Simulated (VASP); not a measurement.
Computed with PBE GGA, VASP's PBE PAW potentials (set 64) (plane waves; VASP 6.6.1).

The input files of a VASP run:

POSCAR:
```
Sn
1
    0.0000000000     3.3921351097     3.3921351097
    3.3921351097     0.0000000000     3.3921351097
    3.3921351097     3.3921351097     0.0000000000
Sn
2
Direct
  0.0000000000   0.0000000000   0.0000000000
  0.2500000000   0.2500000000   0.2500000000
```

INCAR:
```
SYSTEM = Sn
PREC = Accurate; ENCUT = 520; LREAL = .FALSE.
LASPH = .TRUE.
EDIFF = 1E-7; NELM = 100; ALGO = Normal
LMAXMIX = 4
ISMEAR = 1; SIGMA = 0.1
GGA = PE
ISIF = 2
LWAVE = .FALSE.; LCHARG = .FALSE.
```

### KPOINTS
```
Automatic mesh
0
Gamma
10 10 10
0 0 0
```

POTCAR, in this order: Sn_d (PBE.64 set). Program: vasp_std.

Output

### OSZICAR
```
       N       E                     dE             d eps       ncg     rms          rms(c)
DAV:   1     0.204124582779E+03    0.20412E+03   -0.14867E+04  1692   0.213E+03
DAV:   2     0.122867033328E+02   -0.19184E+03   -0.18949E+03  1694   0.433E+02
DAV:   3    -0.702633086814E+01   -0.19313E+02   -0.19162E+02  1920   0.146E+02
DAV:   4    -0.767184354654E+01   -0.64551E+00   -0.64480E+00  1896   0.288E+01
DAV:   5    -0.769736281021E+01   -0.25519E-01   -0.25519E-01  2280   0.541E+00    0.265E+00
DAV:   6    -0.767417535603E+01    0.23187E-01   -0.25770E-02  2084   0.230E+00    0.155E+00
DAV:   7    -0.766307850316E+01    0.11097E-01   -0.37352E-02  1776   0.232E+00    0.158E-01
DAV:   8    -0.766458409064E+01   -0.15056E-02   -0.47854E-03  1798   0.912E-01    0.567E-02
DAV:   9    -0.766503190844E+01   -0.44782E-03   -0.61808E-04  2124   0.153E-01    0.153E-02
DAV:  10    -0.766505623886E+01   -0.24330E-04   -0.51916E-05  1924   0.685E-02    0.576E-03
DAV:  11    -0.766506159726E+01   -0.53584E-05   -0.73127E-06  1756   0.183E-02    0.868E-04
DAV:  12    -0.766506170847E+01   -0.11121E-06   -0.15676E-07  1672   0.363E-03    0.453E-04
DAV:  13    -0.766506166912E+01    0.39357E-07   -0.53549E-08  1306   0.172E-03
   1 F= -.76650617E+01 E0= -.76648640E+01  d E =-.593053E-03
```

File OUTCAR:
```
------------------------ aborting loop because EDIFF is reached ----------------------------------------
  FORCE on cell =-STRESS in cart. coord.  units (eV):
  Direction    XX          YY          ZZ          XY          YZ          ZX
  --------------------------------------------------------------------------------------
  Total       -0.8840083     -0.8840083     -0.8840083      0.0000000      0.0000000      0.0000000
  in kB      -18.1433520    -18.1433520    -18.1433520      0.0000000      0.0000000      0.0000000
  external PRESSURE =     -18.1433520 kB  Pullay stress =       0.0000000 kB
  volume of cell :       78.06
      direct lattice vectors                 reciprocal lattice vectors
     0.000000000  3.392135110  3.392135110    -0.147399789  0.147399789  0.147399789
     3.392135110  0.000000000  3.392135110     0.147399789 -0.147399789  0.147399789
     3.392135110  3.392135110  0.000000000     0.147399789  0.147399789 -0.147399789
 POSITION                                       TOTAL-FORCE (eV/Angst)
 -----------------------------------------------------------------------------------
      0.00000      0.00000      0.00000         0.000000      0.000000      0.000000
      1.69607      1.69607      1.69607        -0.000000     -0.000000     -0.000000
 -----------------------------------------------------------------------------------
    total drift:                                0.000000      0.000000      0.000000
  FREE ENERGIE OF THE ION-ELECTRON SYSTEM (eV)
  ---------------------------------------------------
  free  energy   TOTEN  =        -7.6650616691 eV

  energy  without entropy=       -7.6644686163  energy(sigma->0) =       -7.66486398
```
(Selected blocks of OUTCAR.)

**OUTCAR**
```
 val. band max:        4.2591576562   @ k =   0.1000   0.0000   0.0000

 cond. band min:       4.3222553138   @ k =   0.3000   0.0000   0.0000


 Fermi energy:         4.2617950304

 k-point     1 :       0.0000    0.0000    0.0000
  band No.  band energies     occupation
      1     -17.1454      2.00000
      2     -17.1454      2.00000
      3     -17.1454      2.00000
      4     -17.1021      2.00000
      5     -17.1021      2.00000
      6     -16.8888      2.00000
      7     -16.8888      2.00000
      8     -16.8867      2.00000
      9     -16.8867      2.00000
     10     -16.8867      2.00000
     11      -5.4529      2.00000
     12       2.8057      2.00000
     13       4.4167     -0.05082
     14       4.4167     -0.05082
     15       4.4167     -0.05082
     16       6.4597      0.00000
     17       6.4597      0.00000
     18       6.4597      0.00000

 k-point     2 :       0.1000    0.0000    0.0000
  band No.  band energies     occupation
      1     -17.1504      2.00000
      2     -17.1504      2.00000
      3     -17.1435      2.00000
      4     -17.0952      2.00000
      5     -17.0952      2.00000
      6     -16.9027      2.00000
      7     -16.9027      2.00000
      8     -16.8888      2.00000
      9     -16.8741      2.00000
     10     -16.8741      2.00000
     11      -5.3688      2.00000
     12       2.1235      2.00000
     13       4.2592      1.04463
     14       4.2592      1.04462
     15       4.6106     -0.00001
     16       6.6692      0.00000
     17       6.6692      0.00000
     18       6.7665      0.00000

 k-point     3 :       0.2000    0.0000    0.0000
  band No.  band energies     occupation
      1     -17.1591      2.00000
      2     -17.1591      2.00000
      3     -17.1386      2.00000
      4     -17.0819      2.00000
      5     -17.0819      2.00000
      6     -16.9165      2.00000
      7     -16.9165      2.00000
      8     -16.8945      2.00000
      9     -16.8632      2.00000
...
```

Unless said otherwise, spin-orbit coupling is left out, though it shifts the bands of the heavy elements here.

The compound is Sn in the diamond structure, grey tin, stable below 13 °C. This cell is one point of a volume scan, at 1.06 of the reference volume. The run is gapless: the printed "val. band max" and "cond. band min" are only the mesh levels next to the Fermi energy, and the valence bands reach higher, to 4.4167 eV at Γ.
